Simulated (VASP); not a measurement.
VASP 6.6.1 run: GaP

INCAR

```
EDIFF = 1E-7
NBANDS = 16
LASPH = .TRUE.
SIGMA = 5
ENCUT = 520
NELM = 68
LWAVE = .FALSE.
METAGGA = R2SCAN
ALGO = Normal
PREC = Accurate
LCHARG = .FALSE.
ISMEAR = -1
NSW = 0
LREAL = .FALSE.
IBRION = -1
ISIF = 2
```

KPOINTS

```
KPOINTS created by Atomic Simulation Environment
0
Gamma
8 8 8
0 0 0
```

POSCAR

```
Ga P
 1.0000000000000000
    -0.0000000000000000    2.7253992946765000    2.7253992946765000
     2.7253992946765000    0.0000000000000000    2.7253992946765000
     2.7253992946765000    2.7253992946765000    0.0000000000000000
 Ga  P
   1   1
Cartesian
  0.0000000000000000 -0.0000000000000000 -0.0000000000000000
  1.3626996473382502  1.3626996473382502  1.3626996473382502
```

The recommended PBE PAW datasets give the neutral cell 18 valence electrons.

Command

```
mpirun -np 1 vasp_std
```

OSZICAR

```
N       E                     dE             d eps       ncg     rms          rms(c)
DAV:   1     0.428903501120E+02    0.42890E+02   -0.93274E+03   960   0.166E+03
DAV:   2    -0.482151207365E+02   -0.91105E+02   -0.85739E+02  1040   0.311E+02
DAV:   3    -0.554740827075E+02   -0.72590E+01   -0.70667E+01  1160   0.664E+01
DAV:   4    -0.556231380755E+02   -0.14906E+00   -0.14671E+00  1144   0.903E+00
DAV:   5    -0.556298660405E+02   -0.67280E-02   -0.66937E-02  1176   0.113E+00    0.784E+00
DAV:   6    -0.518874803284E+02    0.37424E+01   -0.50091E+00  1192   0.521E+01    0.376E+00
DAV:   7    -0.518001644063E+02    0.87316E-01   -0.35834E-01  1144   0.989E+00    0.252E+00
DAV:   8    -0.518060612319E+02   -0.58968E-02   -0.60881E-02  1280   0.371E+00    0.458E-01
DAV:   9    -0.517992836018E+02    0.67776E-02   -0.29819E-02  1168   0.320E+00    0.909E-02
DAV:  10    -0.517994503128E+02   -0.16671E-03   -0.22691E-03  1064   0.417E-01    0.444E-02
DAV:  11    -0.517995673214E+02   -0.11701E-03   -0.88921E-04  1224   0.156E-01    0.122E-02
DAV:  12    -0.517995938097E+02   -0.26488E-04   -0.28806E-04  1088   0.310E-02    0.211E-03
DAV:  13    -0.517996146978E+02   -0.20888E-04   -0.21614E-04  1264   0.175E-02    0.356E-03
DAV:  14    -0.517996229158E+02   -0.82180E-05   -0.82059E-05  1136   0.182E-02    0.933E-04
DAV:  15    -0.517996283288E+02   -0.54130E-05   -0.53866E-05   656   0.237E-03    0.278E-04
DAV:  16    -0.517996310684E+02   -0.27396E-05   -0.28613E-05   576   0.309E-03    0.254E-04
DAV:  17    -0.517996335410E+02   -0.24725E-05   -0.23421E-05   560   0.181E-03    0.236E-04
DAV:  18    -0.517996345490E+02   -0.10081E-05   -0.10208E-05   536   0.626E-04    0.914E-05
DAV:  19    -0.517996349396E+02   -0.39062E-06   -0.39391E-06   560   0.277E-04    0.141E-04
DAV:  20    -0.517996352011E+02   -0.26144E-06   -0.26367E-06   536   0.223E-04    0.124E-04
DAV:  21    -0.517996353296E+02   -0.12851E-06   -0.12826E-06   560   0.162E-04    0.117E-04
DAV:  22    -0.517996354122E+02   -0.82611E-07   -0.78727E-07   528   0.168E-04
   1 F= -.51799635E+02 E0= -.21946582E+02  d E =-.597061E+02
```

It converged. Results: gap between bands v and c on the k mesh 2.17 eV; least direct gap on the k mesh 2.22 eV; pressure 53.9 GPa. Band v is the last that the valence electrons fill when counted band by band, and c is the next.

Q: Why shouldn't this run be trusted?

A: Smearing far too wide. On sound settings r²SCAN gives a gap of 1.90 eV on its mesh and a pressure of 0.0 GPa for the intended cell. This run's energy (σ→0) differs from it by -242 meV an atom.

Cost: the VASP run behind this (2 atoms in its input) took 2.1 min on one MPI rank of Intel Xeon Platinum 8488C. The host was shared with other jobs.
